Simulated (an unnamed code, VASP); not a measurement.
# SnS2: VASP beside the unnamed code, part 3 of 3

Aim: how closely do two programs agree when they are given the same cell, functional and k mesh? The cell is taken from a series of runs on this material, whose earlier steps may have relaxed, scaled, displaced or heated it; both programs get it as it stands.

VASP 6.6.1 and the unnamed code.

So far: Set-up; the unnamed code: zone-centre phonons, PBE with D3(BJ); VASP: zone-centre phonons, PBE with D3(BJ).

### Step 4. Differences

Known differences besides the potentials themselves: fixed occupations in the unnamed code, narrow Gaussian smearing in VASP; the unnamed code cuts the interaction across the vacuum, VASP repeats the sheet without a dipole correction; the cutoff is 420 eV in the unnamed code and 500 eV in VASP; the unnamed code takes the dispersion share of the force constants at frozen C6 weights, VASP differentiates the full forces; VASP uses finite displacements, the unnamed code perturbation theory. Total energies have different zeros and are not compared.

The two programs side by side:

| quantity | unnamed code | VASP | difference |
| --- | --- | --- | --- |
| optical mode 1 to 2 (cm⁻¹) | 20.8 | 23.3 | -2.5 |
| optical mode 3 (cm⁻¹) | 32.4 | 32.4 | 0.0 |
| optical mode 4 to 5 (cm⁻¹) | 191.4 | 190.2 | +0.62 % |
| optical mode 6 to 7 (cm⁻¹) | 195.1 | 193.8 | +0.66 % |
| optical mode 8 to 9 (cm⁻¹) | 200.9 | 199.6 | +0.64 % |
| optical mode 10 to 11 (cm⁻¹) | 210.4 | 209.1 | +0.63 % |
| optical mode 12 (cm⁻¹) | 301.4 | 301.6 | -0.05 % |
| optical mode 13 (cm⁻¹) | 304.5 | 304.6 | -0.05 % |
| optical mode 14 (cm⁻¹) | 349.5 | 349.6 | -0.01 % |
| optical mode 15 (cm⁻¹) | 351.4 | 352.4 | -0.30 % |

Modes are paired by rising frequency, not by their patterns, so a pair may set unlike modes beside each other; they are those without the splitting of longitudinal modes. Where the cell holds vacuum, a pressure given here is an average over it and none of the material.

### Step 5. Results

```json
{"r.m.s. difference of the optical zone-centre modes, each program's sorted by frequency (zone-centre phonons, PBE with D3(BJ))": "1.3 cm⁻¹", "difference in optical mode 6 to 7 (zone-centre phonons, PBE with D3(BJ))": "+0.7 %"}
```

What this shows: The r.m.s. difference of the optical zone-centre modes, each program's sorted by frequency is 1.3 cm⁻¹ (zone-centre phonons, PBE with D3(BJ)). Among the rows given in per cent, the largest difference of the zone-centre phonons, PBE with D3(BJ) pair is in optical mode 6 to 7, +0.7 %. Such differences can come from data sets, numerical settings and the points named under the comparisons, not from the functional's error against experiment.

Run times and hardware (PBE+D3(BJ), SnS2, 6 atoms, k-mesh 9×9×1), on shared hosts:

| program | run | cutoff | hardware | wall time |
| --- | --- | --- | --- | --- |
| VASP | finite displacements | 500 eV | 2 MPI ranks of Intel Xeon Platinum 8259CL at 2.50GHz (Skylake/Cascade Lake) | not given |
| unnamed code | DFPT phonons | 420 eV | 8 threads of Arm Neoverse V2 | 70 s |

[Lines on the potential files, build, host, timing and source positions are cut from VASP's logs without a mark.]

[Logs are printed without paths, hosts, clocks, repeated set-up lines and the standing remarks that a program may print on its own settings, such as how far it seeks lower states.]

[Hosts, paths, dates, database ids (printed as entryN), source tags and the programs' standing remarks are cut or masked in the printed files.]

[VASP runs that did not converge can be left out without a line of their own.]
